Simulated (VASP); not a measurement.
**SiBF: structure and properties in VASP**

Aim: relax SiBF, then compute properties on the relaxed cell. The steps: rough relaxation of the start cell, full relaxation (revPBE), second relaxation, single point with fields (revPBE), band structure (revPBE), total and projected DOS (revPBE) and zone-centre phonons (revPBE). The cell is generated by rule, not measured, and may not be a known phase. The atoms of the start are displaced at random from the sites of a Pmmm cell.

Program: VASP 6.6.1. Level of theory: revPBE; plane waves and PAW (Si, B, F); invented cell. Results are calculated unless marked as measured.

## (1) The starting structure

Before any relaxation, the start is as follows. It takes space group P1 (No. 1, triclinic). The conventional cell has a = 2.436 Å, b = 3.359 Å, c = 4.759 Å, α = 90.00°, β = 90.00°, γ = 90.00°. Si has 2 F at 1.68 Å and 4 B at 2.04 to 2.11 Å and 2 Si at 2.44 Å nearest. Nearest to B lie 2 F at 1.22 Å and 4 Si at 2.04 to 2.11 Å. F has 2 B at 1.22 Å and 2 Si at 1.68 Å nearest. Farther neighbours and most contacts between anions are not listed.

As a file:

```cif
data_structure
_symmetry_space_group_name_H-M 'P1'
_symmetry_Int_Tables_number 1
_cell_length_a 2.4356
_cell_length_b 3.3593
_cell_length_c 4.7585
_cell_angle_alpha 90.000
_cell_angle_beta 90.000
_cell_angle_gamma 90.000
_cell_volume 38.93
loop_
_atom_site_label
_atom_site_type_symbol
_atom_site_symmetry_multiplicity
_atom_site_Wyckoff_symbol
_atom_site_fract_x
_atom_site_fract_y
_atom_site_fract_z
_atom_site_occupancy
Si1 Si 1 a 0.00615 0.49573 0.00057 1
B1 B 1 a 0.49990 0.00549 0.99943 1
F1 F 1 a 0.00051 0.99609 0.00133 1
```

## (2) Rough relaxation of the start cell

The start is only an estimate, so a cheap relaxation brings it near a minimum before any careful run. revPBE by itself binds more weakly than PBE and expands cells; dispersion terms fitted to it are the larger for that.

Input file INCAR:

```
SYSTEM = SiBF
PREC = Normal
ENCUT = 520
EDIFF = 1E-05
NELM = 60
ISMEAR = -1
SIGMA = 0.05
LREAL = .FALSE.
ALGO = Fast
GGA = RE
NBANDS = 13
LORBIT = 11
LWAVE = .FALSE.
LCHARG = .FALSE.
IBRION = 2
NSW = 40
ISIF = 3
EDIFFG = -0.04
```

Input file POSCAR:

```
SiBF
1.0
    2.4355821600      0.0000000000      0.0000000000
    0.0000000000      3.3593380000      0.0000000000
    0.0000000000      0.0000000000      4.7585269100
Si B F
1 1 1
Direct
    0.0061530000      0.4957270000      0.0005670000
    0.4999000000      0.0054900000     -0.0005690000
    0.0005060000     -0.0039140000      0.0013340000
```

Input file KPOINTS:

```
Automatic mesh
0
Gamma
7 5 4
0 0 0
```

Potentials, in the order of the species: Si, B and F (PBE family, release 64).

The run is started by

```bash
$ mpirun -np 1 vasp_std
```

What it wrote:

```text
[banner, memory and clock lines left out]
running    1 mpi-ranks, on    1 nodes
[...]
|                                                                             |
|               ----> ADVICE to this user running VASP <----                  |
|                                                                             |
|     You enforced a specific xc type in the INCAR file but a different       |
|     [... a line on the potential file left out ...]
|     I HOPE YOU KNOW WHAT YOU ARE DOING!                                     |
|                                                                             |

 LDA part: xc-table for (Slater+PW92), standard interpolation
 POSCAR, INCAR and KPOINTS ok, starting setup
[...]
entering main loop
       N       E                     dE             d eps       ncg     rms          rms(c)
DAV:   1     0.636432284249E+02    0.63643E+02   -0.67996E+03  1846   0.953E+02
DAV:   2     0.243553081943E+01   -0.61208E+02   -0.57045E+02  2367   0.210E+02
DAV:   3     0.201020462498E+00   -0.22345E+01   -0.22105E+01  2401   0.355E+01
DAV:   4     0.180800438362E+00   -0.20220E-01   -0.20206E-01  2164   0.367E+00
[...]
RMM:  10     0.111069358257E+01   -0.23811E-03   -0.79841E-04  1855   0.257E-01    0.513E-02
RMM:  11     0.111056767324E+01   -0.12591E-03   -0.24373E-04  1848   0.117E-01    0.218E-02
RMM:  12     0.111057224501E+01    0.45718E-05   -0.64837E-05  1611   0.604E-02
   1 F= 0.11105722E+01 E0= 0.11139160E+01  d E =0.111057E+01
[... from here on, the cycles between the ionic steps are left out ...]
   2 F= -.15330388E+01 E0= -.15199520E+01  d E =-.264361E+01
   4 F= -.78072492E+01 E0= -.77976867E+01  d E =-.891782E+01
   7 F= -.86904458E+01 E0= -.86859623E+01  d E =-.884805E+00
  10 F= -.90636597E+01 E0= -.90608170E+01  d E =-.125802E+01
  13 F= -.93166809E+01 E0= -.93131756E+01  d E =-.253021E+00
  16 F= -.98446510E+01 E0= -.98370855E+01  d E =-.393209E+00
  19 F= -.10505694E+02 E0= -.10500707E+02  d E =-.105425E+01
  22 F= -.11246046E+02 E0= -.11239639E+02  d E =-.707134E+00
  25 F= -.11584642E+02 E0= -.11579095E+02  d E =-.116695E+00
  28 F= -.11971216E+02 E0= -.11966274E+02  d E =-.503269E+00
  31 F= -.12252599E+02 E0= -.12247723E+02  d E =-.689699E-01
  34 F= -.12565149E+02 E0= -.12561348E+02  d E =-.226797E+00
  37 F= -.12691504E+02 E0= -.12688294E+02  d E =-.119833E+00
  39 F= -.12783079E+02 E0= -.12780495E+02  d E =-.915748E-01
  40 F= -.12799847E+02 E0= -.12797185E+02  d E =-.167685E-01
 trial-energy change:   -0.016768  1 .order   -0.016911   -0.022205   -0.011617
 step:   1.1751(harm=  1.0465)  dis= 0.04623  next Energy=   -12.807363 (dE=-0.243E-01)
```

It took 4.8 min on 1 MPI rank of AMD EPYC 7R43, shared host; peak memory 0.12 GiB.

Lines that name or quote the potential files are left out of all logs, and their timing lines are given in words.

From OUTCAR (step 2):

```text
 k-point     1 :       0.0000    0.0000    0.0000
  band No.  band energies     occupation
    ...
      3      -3.7514      2.00000
      4      -2.1265      2.00000
      5       0.7889      2.00000
      6       4.0198      2.00000
      7       4.5598      2.00000
      8       8.6374      0.00000
      9      11.4682      0.00000
     10      13.1468      0.00000
     11      14.3573      0.00000
     12      17.6773      0.00000
    ...

  Total       -0.0322190      0.6917920     -0.0101586      0.1187330      0.1269190      0.0686334
  in kB       -1.5692178     33.6934981     -0.4947720      5.7828511      6.1815494      3.3427675
  external PRESSURE =      10.5431694 kB  Pullay stress =       0.0000000 kB

 POSITION                                       TOTAL-FORCE (eV/Angst)
 -----------------------------------------------------------------------------------
      0.77056      2.02555      2.37220        -0.228046     -0.187455      0.013593
      1.62038      0.11088      2.37634         0.131511      0.048910      0.087519
      2.98573      3.76465      0.36153         0.096535      0.138546     -0.101112
 -----------------------------------------------------------------------------------
    total drift:                                0.042397      0.003616     -0.001254

  FREE ENERGIE OF THE ION-ELECTRON SYSTEM (eV)
  ---------------------------------------------------
  free  energy   TOTEN  =       -12.7998470754 eV

  energy  without entropy=      -12.7945228448  energy(sigma->0) =      -12.79718496

[... 19 further parts left out ...]
[key lines of the parts left out:]
E-fermi :   6.4139
```

CONTCAR:

```
SiBF
   1.00000000000000
     3.6027425649069409   -0.0305583336458536   -0.0282668400194044
    -0.0125683737136079    3.8167097987436449    0.2339227896347728
    -0.0161149967783452    0.1160984989812325    2.3996086615364542
  Si              B               F
     1     1     1
Direct
     0.2198531179585663    0.5038102551683989    0.9420553496158292
     0.4542235037092445    0.0024092005001839    0.9954208828677180
     0.8324823783321849    0.9910835443314193    0.0638557675164506
```

The relaxation used up its NSW steps before forces and stress met EDIFFG.

The next step goes on from the cell that it reached.

## (3) Full relaxation (revPBE)

Properties are meant for the cell that this level of theory prefers, so cell and atoms are relaxed first (ISIF = 3) until forces and stress are small; EDIFFG sets the threshold.

Input file INCAR:

```
SYSTEM = SiBF
PREC = Accurate
ENCUT = 520
EDIFF = 1E-06
NELM = 100
ISMEAR = -1
SIGMA = 0.05
LREAL = .FALSE.
ALGO = Normal
GGA = RE
NBANDS = 13
LORBIT = 11
LWAVE = .FALSE.
LCHARG = .FALSE.
IBRION = 2
NSW = 60
ISIF = 3
EDIFFG = -0.01
```

Input file POSCAR:

```
SiBF
1.0
    3.6027425649     -0.0305583336     -0.0282668400
   -0.0125683737      3.8167097987      0.2339227896
   -0.0161149968      0.1160984990      2.3996086615
Si B F
1 1 1
Direct
    0.2198531180      0.5038102552      0.9420553496
    0.4542235037      0.0024092005      0.9954208829
    0.8324823783      0.9910835443      0.0638557675
```

Input file KPOINTS:

```
Automatic mesh
0
Gamma
6 6 9
0 0 0
```

The run is started by

```bash
$ mpirun -np 1 vasp_std
```

What it wrote:

```text
[banner, memory and clock lines left out]
running    1 mpi-ranks, on    1 nodes
[...]
[... a notice as in an earlier step ...]

 LDA part: xc-table for (Slater+PW92), standard interpolation
 POSCAR, INCAR and KPOINTS ok, starting setup
[...]
entering main loop
       N       E                     dE             d eps       ncg     rms          rms(c)
DAV:   1     0.363123655799E+02    0.36312E+02   -0.69829E+03  4272   0.978E+02
DAV:   2    -0.124592303889E+02   -0.48772E+02   -0.46020E+02  5319   0.186E+02
DAV:   3    -0.140154543344E+02   -0.15562E+01   -0.15495E+01  5479   0.315E+01
DAV:   4    -0.140223411917E+02   -0.68869E-02   -0.68863E-02  4959   0.246E+00
[...]
DAV:  11    -0.134917834506E+02   -0.15179E-04   -0.19910E-05  5439   0.381E-02    0.109E-02
DAV:  12    -0.134917877419E+02   -0.42913E-05   -0.70493E-06  4944   0.229E-02    0.325E-03
DAV:  13    -0.134917878745E+02   -0.13261E-06   -0.69999E-07  2852   0.949E-03
   1 F= -.13491788E+02 E0= -.13487935E+02  d E =-.134918E+02
[... from here on, the cycles between the ionic steps are left out ...]
   2 F= -.13963040E+02 E0= -.13957773E+02  d E =-.471252E+00
   6 F= -.14508597E+02 E0= -.14504871E+02  d E =-.158192E+00
  11 F= -.14589300E+02 E0= -.14588394E+02  d E =-.421417E-01
  16 F= -.14646330E+02 E0= -.14645411E+02  d E =-.790350E-02
  21 F= -.14660851E+02 E0= -.14659864E+02  d E =-.445121E-02
  26 F= -.14670527E+02 E0= -.14669597E+02  d E =-.287945E-02
  31 F= -.14692128E+02 E0= -.14691656E+02  d E =-.894715E-02
  36 F= -.14707831E+02 E0= -.14707331E+02  d E =-.166133E-02
  41 F= -.14712789E+02 E0= -.14712447E+02  d E =-.219307E-02
  46 F= -.14717488E+02 E0= -.14717129E+02  d E =-.780000E-03
  51 F= -.14724102E+02 E0= -.14723656E+02  d E =-.365622E-02
  56 F= -.14726380E+02 E0= -.14726019E+02  d E =-.215170E-03
  59 F= -.14726634E+02 E0= -.14726267E+02  d E =-.120511E-03
  60 F= -.14726705E+02 E0= -.14726330E+02  d E =-.713673E-04
 trial-energy change:   -0.000071  1 .order   -0.000071   -0.000097   -0.000045
 step:   0.5776(harm=  0.5776)  dis= 0.00172  next Energy=   -14.726724 (dE=-0.898E-04)
```

The job ended after 24 min (1 MPI rank; peak memory 0.17 GiB).

From OUTCAR (step 3):

```text
 k-point     1 :       0.0000    0.0000    0.0000
  band No.  band energies     occupation
    ...
      3      -4.5120      2.00000
      4      -1.7578      2.00000
      5       0.3355      2.00000
      6       2.8942      2.00000
      7       3.1237      2.00000
      8       6.2386      0.00000
      9       9.2699      0.00000
     10      11.5047      0.00000
     11      12.2843      0.00000
     12      16.3594      0.00000
    ...

  Total        0.0458338      0.0204925      0.0357083      0.0107308     -0.0041895      0.0173988
  in kB        1.9363886      0.8657687      1.5086055      0.4533535     -0.1769997      0.7350676
  external PRESSURE =       1.4369209 kB  Pullay stress =       0.0000000 kB

 POSITION                                       TOTAL-FORCE (eV/Angst)
 -----------------------------------------------------------------------------------
      1.20056      2.11692      2.29457        -0.002924      0.000094     -0.016148
      2.16971      3.44719      0.83901        -0.002738      0.006019      0.001994
      3.54531      3.45964      0.84626         0.005662     -0.006113      0.014154
 -----------------------------------------------------------------------------------
    total drift:                                0.001145      0.000808     -0.001580

  FREE ENERGIE OF THE ION-ELECTRON SYSTEM (eV)
  ---------------------------------------------------
  free  energy   TOTEN  =       -14.7267053973 eV

  energy  without entropy=      -14.7259552572  energy(sigma->0) =      -14.72633033

[... 1 part as in an earlier step ...]

[... 18 further parts left out ...]
[key lines of the parts left out:]
E-fermi :   4.5478
```

The relaxation used up its NSW steps before forces and stress met EDIFFG.

(Part 1 of 4 ends here.)

[Lines on the potential files, build, host, timing and source positions are cut from VASP's logs without a mark.]

[Logs are printed without paths, hosts, clocks, repeated set-up lines and the standing remarks that a program may print on its own settings, such as how far it seeks lower states.]

[Hosts, paths, dates, database ids (printed as entryN), source tags and the programs' standing remarks are cut or masked in the printed files.]

[A measured line is paired with the nearest computed mode of its activity, which favours agreement.]

[In band tables of VASP the shares of atoms and orbitals are scaled to a sum of 1 inside the atoms' spheres.]
